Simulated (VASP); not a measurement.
# CoSn with PBE: from relaxation to properties, part 2 of 9

Aim: relax CoSn with PBE, compute its properties on that cell and hold them against experiment. The start is a computed cell from the Materials Project.

VASP 6.6.1, plane waves and PAW; the level of theory is named at each step.

Still holding for the runs below: The k-mesh is coarse for a metal.

So far. Step 2 (Magnetic order: ferromagnetic): The moments fall under 0.1 μB, and the mesh shows no gap.

**3. Magnetic order: antiferromagnetic within the cell**

This step: PBE, spin-polarised from a ferrimagnetic start; plane waves and PAW (Co, Sn_d) (VASP 6.6.1).

Next, a pattern with opposite moments.

The input, INCAR:

```
SYSTEM = CoSn
PREC = Accurate
ENCUT = 400
EDIFF = 1E-06
NELM = 100
ISMEAR = 1
SIGMA = 0.2
LREAL = .FALSE.
ALGO = Normal
GGA = PE
NBANDS = 47
ISPIN = 2
MAGMOM = 2 -2 2 0 0 0
LASPH = .TRUE.
LMAXMIX = 4
LORBIT = 11
LWAVE = .FALSE.
LCHARG = .FALSE.
KPAR = 8
ISIF = 2
```

The input, POSCAR:

```
CoSn
1.0
    5.2460399276      0.0000000000      0.0000000000
   -2.6230199638      4.5432038466      0.0000000000
    0.0000000000      0.0000000000      4.1875903000
Co Sn
3 3
Direct
    0.0000000000      0.5000000000      0.0000000000
    0.5000000000      0.5000000000      0.0000000000
    0.5000000000      0.0000000000      0.0000000000
    0.6666666700      0.3333333300      0.5000000000
    0.3333333300      0.6666666700      0.5000000000
    0.0000000000      0.0000000000      0.0000000000
```

The input, KPOINTS:

```
Automatic mesh
0
Gamma
5 5 6
0 0 0
```

The projector-augmented-wave data sets are Co and Sn_d (PBE family, release 64).

Run with:

```sh
$ mpirun -np 8 vasp_std
```

What it wrote:

```text
[banner, memory and clock lines left out]
running    8 mpi-ranks, on    1 nodes
 distrk:  each k-point on    1 cores,    8 groups
 distr:  one band on    1 cores,    1 groups

 POSCAR found type information on POSCAR CoSn
 POSCAR found :  2 types and       6 ions
 [... a notice as in an earlier step ...]

 LDA part: xc-table for (Slater+PW92), standard interpolation
 POSCAR, INCAR and KPOINTS ok, starting setup
 FFT: planning ... GRIDC
 FFT: planning ... GRID_SOFT
 FFT: planning ... GRID
 WAVECAR not read
 entering main loop
       N       E                     dE             d eps       ncg     rms          rms(c)
DAV:   1     0.646281889098E+03    0.64628E+03   -0.26099E+04  7017   0.200E+03
DAV:   2     0.659812140786E+02   -0.58030E+03   -0.55693E+03  6768   0.528E+02
DAV:   3    -0.303299969697E+02   -0.96311E+02   -0.93777E+02  7147   0.195E+02
DAV:   4    -0.349693093956E+02   -0.46393E+01   -0.46253E+01  7634   0.497E+01
DAV:   5    -0.351067424041E+02   -0.13743E+00   -0.13742E+00  9338   0.764E+00    0.170E+01
DAV:   6    -0.386351910826E+02   -0.35284E+01   -0.29809E+01  8062   0.542E+01    0.204E+01
DAV:   7    -0.335479853829E+02    0.50872E+01   -0.14694E+01  8044   0.478E+01    0.894E+00
DAV:   8    -0.344237659595E+02   -0.87578E+00   -0.57243E+00  8926   0.332E+01    0.153E+01
DAV:   9    -0.331893278747E+02    0.12344E+01   -0.54369E+00  8627   0.191E+01    0.276E+00
DAV:  10    -0.331748636142E+02    0.14464E-01   -0.30215E-01  7578   0.454E+00    0.110E+00
DAV:  11    -0.331709950003E+02    0.38686E-02   -0.25806E-02  8699   0.140E+00    0.674E-01
DAV:  12    -0.331700784930E+02    0.91651E-03   -0.76997E-03  8839   0.775E-01    0.152E-01
DAV:  13    -0.331703907456E+02   -0.31225E-03   -0.26451E-03  7999   0.461E-01    0.868E-02
DAV:  14    -0.331704355860E+02   -0.44840E-04   -0.32524E-04  7894   0.131E-01    0.429E-02
DAV:  15    -0.331704377348E+02   -0.21488E-05   -0.52145E-05  7852   0.532E-02    0.216E-02
DAV:  16    -0.331704409800E+02   -0.32452E-05   -0.14045E-05  8065   0.376E-02    0.843E-03
DAV:  17    -0.331704409728E+02    0.71759E-08   -0.31772E-06  5963   0.135E-02
   1 F= -.33170441E+02 E0= -.33174027E+02  d E =0.107584E-01  mag=    -0.0034
```

Elapsed: 19 s, on 8 MPI ranks of Intel Xeon 6975P-C (Granite Rapids), shared host; peak memory 2.8 GiB.

Parts of OUTCAR (step 3):

```text
The static configuration has the point symmetry D_6h.

 Found     36 irreducible k-points:

   k-points           NKPTS =     36   k-points in BZ     NKDIM =     36   number of bands    NBANDS=     47

   NELECT =      69.0000    total number of electrons

 E-fermi :  10.1335

 spin component 1
 k-point     1 :       0.0000    0.0000    0.0000
  band No.  band energies     occupation
    ...
     30       9.6932      1.00395
     31       9.7229      1.00671
     32       9.7229      1.00671
     33       9.7555      1.01122
     34       9.7555      1.01123
     35      10.6979     -0.00024
     36      10.8097     -0.00001
     37      11.5697     -0.00000
     38      11.5697     -0.00000
     39      13.1567     -0.00000
    ...

 k-point     2 :       0.2000    0.0000    0.0000
  band No.  band energies     occupation
    ...
     30       9.5847      1.00036
     31       9.6951      1.00410
     32       9.7440      1.00944
     33       9.8319      1.02730
     34      10.0268      0.88789
     35      10.7304     -0.00010
     36      11.2402     -0.00000
     37      11.7862     -0.00000
     38      12.1586     -0.00000
     39      13.4897     -0.00000
    ...

 k-point     3 :      -0.2000    0.2000    0.0000
  band No.  band energies     occupation
    ...
     30       9.5847      1.00036
     31       9.6951      1.00410
     32       9.7440      1.00944
     33       9.8319      1.02731
     34      10.0268      0.88796
     35      10.7304     -0.00010
     36      11.2402     -0.00000
     37      11.7861     -0.00000
     38      12.1586     -0.00000
     39      13.4897     -0.00000
    ...

 k-point     4 :       0.4000    0.0000    0.0000
  band No.  band energies     occupation
    ...
     29       8.8903      1.00000
     30       9.3011      1.00000
     31       9.5493      1.00014
     32       9.7403      1.00892
     33       9.7818      1.01607
     34      10.8443     -0.00000
     35      10.8855     -0.00000
     36      11.7269     -0.00000
     37      12.4421     -0.00000
     38      12.9058     -0.00000
    ...

  Total        2.3027646      2.3033159      2.4547635      0.0004774      0.0000000      0.0000000
  in kB       36.9659724     36.9748222     39.4059898      0.0076642      0.0000000      0.0000000
  external PRESSURE =      37.7822615 kB  Pullay stress =       0.0000000 kB

 POSITION                                       TOTAL-FORCE (eV/Angst)
 -----------------------------------------------------------------------------------
     -1.31151      2.27160      0.00000         0.000000      0.000000      0.000000
      1.31151      2.27160      0.00000         0.000000      0.000000      0.000000
      2.62302      0.00000      0.00000         0.000000      0.000000      0.000000
      2.62302      1.51440      2.09380        -0.000207      0.000120      0.000000
     -0.00000      3.02880      2.09380         0.000207     -0.000120     -0.000000
      0.00000      0.00000      0.00000         0.000000      0.000000      0.000000
 -----------------------------------------------------------------------------------
    total drift:                                0.000000      0.000000      0.000000

  FREE ENERGIE OF THE ION-ELECTRON SYSTEM (eV)
  ---------------------------------------------------
  free  energy   TOTEN  =       -33.1704409728 eV

  energy  without entropy=      -33.1811993446  energy(sigma->0) =      -33.17402710

 magnetization (x)
# of ion       s       p       d       tot
------------------------------------------
    1       -0.000  -0.000  -0.001  -0.001
    2       -0.000  -0.000  -0.001  -0.001
    3       -0.000  -0.000  -0.001  -0.001
    4        0.000  -0.000  -0.000  -0.000
    5        0.000  -0.000  -0.000  -0.000
    6       -0.000   0.000  -0.000   0.000
--------------------------------------------------
tot         -0.000   0.000  -0.004  -0.004

[... 7 parts as in an earlier step ...]

[... 10 further parts left out ...]
```

Numbers from this step:

| Property | Result |
| --- | --- |
| bands | 47 |
| irreducible k-points | 36 |
| symmetry operations | 8 |
| pressure | 3.778 GPa |
| moment of the cell, from the last line of the log | 0 μB |

The energy lies +0.0 meV an atom from the first pattern, a difference of sampling, since both runs hold the same state. The moments fall under 0.1 μB, and the mesh shows no gap.

**4. Magnetic order: antiferromagnetic, q = (0, 0, 1/2)**

This step: PBE, spin-polarised from an antiferromagnetic start; plane waves and PAW (Co, Sn_d) (VASP 6.6.1).

System of this step: CoSn. The structure is hexagonal, space group P6/mmm (No. 191). The conventional cell has a = 5.246 Å, b = 5.246 Å, c = 4.188 Å, α = 90.00°, β = 90.00°, γ = 120.00°. Nearest to Co lie 6 Sn at 2.58 to 2.62 Å and 4 Co at 2.62 Å. Nearest to Sn lie 6 Co at 2.58 Å. Sn has 6 Co at 2.62 Å nearest. Farther neighbours are not listed.

Next, a pattern with opposite moments, which needs a doubled cell; q is given in the reciprocal vectors of the primitive cell.

INCAR: that of step 3 with these lines changed.

```diff
@@ -10,5 +10,5 @@
 GGA = PE
-NBANDS = 47
+NBANDS = 91
 ISPIN = 2
-MAGMOM = 2 -2 2 0 0 0
+MAGMOM = 2 -2 2 -2 2 -2 0 0 0 0 0 0
 LASPH = .TRUE.
```

The input, POSCAR:

```
CoSn
1.0
    5.2460399276      0.0000000000      0.0000000000
   -2.6230199638      4.5432038466      0.0000000000
    0.0000000000      0.0000000000      8.3751806000
Co Sn
6 6
Direct
    0.0000000000      0.5000000000      0.0000000000
    0.0000000000      0.5000000000      0.5000000000
    0.5000000000      0.5000000000      0.0000000000
    0.5000000000      0.5000000000      0.5000000000
    0.5000000000      0.0000000000      0.0000000000
    0.5000000000      0.0000000000      0.5000000000
    0.6666666700      0.3333333300      0.2500000000
    0.6666666700      0.3333333300      0.7500000000
    0.3333333300      0.6666666700      0.2500000000
    0.3333333300      0.6666666700      0.7500000000
    0.0000000000      0.0000000000      0.0000000000
    0.0000000000      0.0000000000      0.5000000000
```

The input, KPOINTS:

```
Automatic mesh
0
Gamma
5 5 3
0 0 0
```

Run with:

```sh
$ mpirun -np 8 vasp_std
```

What it wrote:

```text
[banner, memory and clock lines left out]
running    8 mpi-ranks, on    1 nodes
 distrk:  each k-point on    1 cores,    8 groups
 distr:  one band on    1 cores,    1 groups

 POSCAR found type information on POSCAR CoSn
 POSCAR found :  2 types and      12 ions
 [... a notice as in an earlier step ...]

 LDA part: xc-table for (Slater+PW92), standard interpolation
 POSCAR, INCAR and KPOINTS ok, starting setup
 FFT: planning ... GRIDC
 FFT: planning ... GRID_SOFT
 FFT: planning ... GRID
 WAVECAR not read
 entering main loop
       N       E                     dE             d eps       ncg     rms          rms(c)
DAV:   1     0.146614088663E+04    0.14661E+04   -0.49602E+04  3712   0.211E+03
DAV:   2     0.216496158667E+03   -0.12496E+04   -0.11989E+04  3640   0.590E+02
DAV:   3    -0.494652191896E+02   -0.26596E+03   -0.25257E+03  3693   0.233E+02
DAV:   4    -0.692935920212E+02   -0.19828E+02   -0.19480E+02  4028   0.727E+01
DAV:   5    -0.698439978436E+02   -0.55041E+00   -0.54929E+00  4277   0.120E+01    0.238E+01
DAV:   6    -0.760246918401E+02   -0.61807E+01   -0.62537E+01  4680   0.549E+01    0.283E+01
DAV:   7    -0.658891988568E+02    0.10135E+02   -0.38689E+01  4095   0.451E+01    0.909E+00
DAV:   8    -0.662015632241E+02   -0.31236E+00   -0.41115E+00  4646   0.111E+01    0.434E+00
DAV:   9    -0.662793880996E+02   -0.77825E-01   -0.92978E-01  4016   0.709E+00    0.206E+00
DAV:  10    -0.663248776872E+02   -0.45490E-01   -0.19035E-01  4121   0.302E+00    0.925E-01
DAV:  11    -0.663402078161E+02   -0.15330E-01   -0.31500E-02  4027   0.942E-01    0.338E-01
DAV:  12    -0.663406598697E+02   -0.45205E-03   -0.10717E-02  4248   0.631E-01    0.144E-01
DAV:  13    -0.663407452349E+02   -0.85365E-04   -0.99940E-04  4924   0.220E-01    0.763E-02
DAV:  14    -0.663407879665E+02   -0.42732E-04   -0.18506E-04  4392   0.918E-02    0.312E-02
DAV:  15    -0.663408003399E+02   -0.12373E-04   -0.40291E-05  3900   0.425E-02    0.201E-02
DAV:  16    -0.663408076771E+02   -0.73371E-05   -0.11297E-05  3180   0.164E-02    0.852E-03
DAV:  17    -0.663408097827E+02   -0.21057E-05   -0.73583E-06  3270   0.125E-02    0.269E-03
DAV:  18    -0.663408101217E+02   -0.33897E-06   -0.18411E-06  2718   0.651E-03
   1 F= -.66340810E+02 E0= -.66347986E+02  d E =0.215268E-01  mag=     0.0000
```

It took 41 s on 8 MPI ranks; peak memory 3.4 GiB; 5.3 min of CPU time.

Parts of OUTCAR (step 4):

```text
  LATTYP: Found a hexagonal cell.
 ALAT       =     5.2460399276
 C/A-ratio  =     1.5964767168

The static configuration has the point symmetry D_6h.

 Found     10 irreducible k-points:

   k-points           NKPTS =     10   k-points in BZ     NKDIM =     10   number of bands    NBANDS=     91

   dimension x,y,z NGX =    36 NGY =   36 NGZ =   56
   dimension x,y,z NGXF=    72 NGYF=   72 NGZF=  112

   ENCUT  =  400.0 eV  29.40 Ry    5.42 a.u.   8.55  8.55 13.66*2*pi/ulx,y,z

   NELECT =     138.0000    total number of electrons

 E-fermi :  10.1335

 spin component 1
 k-point     1 :       0.0000    0.0000    0.0000
  band No.  band energies     occupation
    ...
     67       9.7549      1.01113
     68       9.7549      1.01113
     69       9.7672      1.01326
     70       9.7672      1.01326
     71      10.0118      0.92367
     72      10.6975     -0.00025
     73      10.6982     -0.00024
     74      10.8091     -0.00001
     75      11.5054     -0.00000
     76      11.5690     -0.00000
    ...

 k-point     2 :       0.2000    0.0000    0.0000
  band No.  band energies     occupation
    ...
     66       9.7434      1.00935
     67       9.8309      1.02707
     68       9.9554      1.00973
     69       9.9585      1.00683
     70      10.0263      0.88923
     71      10.3001      0.00194
     72      10.7300     -0.00010
     73      10.9452     -0.00000
     74      11.2396     -0.00000
     75      11.7856     -0.00000
    ...

 k-point     3 :       0.4000    0.0000    0.0000
  band No.  band energies     occupation
    ...
     65       9.7117      1.00554
     66       9.7397      1.00883
     67       9.7808      1.01589
     68       9.8115      1.02261
     69      10.0300      0.87958
     70      10.5686     -0.00435
     71      10.8439     -0.00000
     72      10.8849     -0.00000
     73      11.3907     -0.00000
     74      11.7265     -0.00000
    ...

 k-point     4 :       0.2000    0.2000    0.0000
  band No.  band energies     occupation
    ...
     65       9.6608      1.00208
     66       9.6857      1.00343
     67       9.8731      1.03464
     68       9.8959      1.03524
     69      10.0201      0.90465
     70      10.6169     -0.00166
     71      10.7382     -0.00008
     72      10.8468     -0.00000
     73      11.2452     -0.00000
     74      11.7891     -0.00000
    ...

  Total        4.6077266      4.6077266      4.9163740      0.0000000     -0.0000000      0.0000000
  in kB       36.9836087     36.9836087     39.4609465      0.0000000     -0.0000000      0.0000000
  external PRESSURE =      37.8093880 kB  Pullay stress =       0.0000000 kB

  energy-cutoff  :      400.00
  volume of cell :      199.61
      direct lattice vectors                 reciprocal lattice vectors
     5.246039928  0.000000000  0.000000000     0.190619975  0.110054494  0.000000000
    -2.623019964  4.543203847  0.000000000     0.000000000  0.220108988  0.000000000
     0.000000000  0.000000000  8.375180600     0.000000000  0.000000000  0.119400410

 POSITION                                       TOTAL-FORCE (eV/Angst)
 -----------------------------------------------------------------------------------
     -1.31151      2.27160      0.00000         0.000000      0.000000      0.000000
     -1.31151      2.27160      4.18759         0.000000      0.000000      0.000000
      1.31151      2.27160      0.00000         0.000000      0.000000      0.000000
      1.31151      2.27160      4.18759         0.000000      0.000000      0.000000
      2.62302      0.00000      0.00000         0.000000      0.000000      0.000000
      2.62302      0.00000      4.18759         0.000000      0.000000      0.000000
      2.62302      1.51440      2.09380         0.000000      0.000000     -0.000000
      2.62302      1.51440      6.28139         0.000000      0.000000     -0.000000
     -0.00000      3.02880      2.09380        -0.000000     -0.000000      0.000000
     -0.00000      3.02880      6.28139        -0.000000     -0.000000      0.000000
      0.00000      0.00000      0.00000         0.000000      0.000000      0.000000
      0.00000      0.00000      4.18759         0.000000      0.000000      0.000000
 -----------------------------------------------------------------------------------
    total drift:                                0.000000      0.000000      0.000000

  FREE ENERGIE OF THE ION-ELECTRON SYSTEM (eV)
  ---------------------------------------------------
  free  energy   TOTEN  =       -66.3408101217 eV

  energy  without entropy=      -66.3623368824  energy(sigma->0) =      -66.34798571

 total charge
# of ion       s       p       d       tot
------------------------------------------
    1        0.405   0.475   7.481   8.361
    2        0.405   0.475   7.481   8.361
    3        0.405   0.475   7.481   8.361
    4        0.405   0.475   7.481   8.361
    5        0.405   0.475   7.481   8.361
    6        0.405   0.475   7.481   8.361
    7        1.130   1.272  10.075  12.477
    8        1.130   1.272  10.075  12.477
    9        1.130   1.272  10.075  12.477
   10        1.130   1.272  10.075  12.477
   11        1.161   1.120  10.044  12.325
   12        1.161   1.120  10.044  12.325
--------------------------------------------------
tot          9.274  10.174 105.273 124.721

 magnetization (x)
# of ion       s       p       d       tot
------------------------------------------
    1       -0.000   0.000  -0.000  -0.000
    2        0.000  -0.000   0.000   0.000
    3       -0.000   0.000  -0.000  -0.000
    4        0.000  -0.000   0.000   0.000
    5       -0.000   0.000  -0.000  -0.000
    6        0.000  -0.000   0.000   0.000
    7        0.000   0.000   0.000   0.000
    8        0.000   0.000   0.000   0.000
    9        0.000   0.000   0.000   0.000
   10        0.000   0.000   0.000   0.000
   11       -0.000   0.000  -0.000   0.000
   12        0.000  -0.000   0.000  -0.000
--------------------------------------------------
tot          0.000   0.000   0.000   0.000

[... 1 part as in an earlier step ...]

[... 6 further parts left out ...]
```

Numbers from this step:

* SCF cycles: 18
* electrons: 138
* bands: 91
* irreducible k-points: 10
* symmetry operations: 24
* free energy (TOTEN): -66.3408 eV
* energy at zero smearing: -66.3480 eV
* pressure: 3.781 GPa

The spin moment in the PAW sphere vanishes on all atoms.

The energy lies +0.0 meV an atom from the first pattern, a difference of sampling, since both runs hold the same state. The moments fall under 0.1 μB, and the mesh shows no gap.

(Continued in part 3 of 9.)

[Lines on the potential files, build, host, timing and source positions are cut from VASP's logs without a mark.]

[Logs are printed without paths, hosts, clocks, repeated set-up lines and the standing remarks that a program may print on its own settings, such as how far it seeks lower states.]

[Hosts, paths, dates, database ids (printed as entryN), source tags and the programs' standing remarks are cut or masked in the printed files.]

[A measured line is paired with the nearest computed mode of its activity, which favours agreement.]

[In band tables of VASP the shares of atoms and orbitals are scaled to a sum of 1 inside the atoms' spheres.]
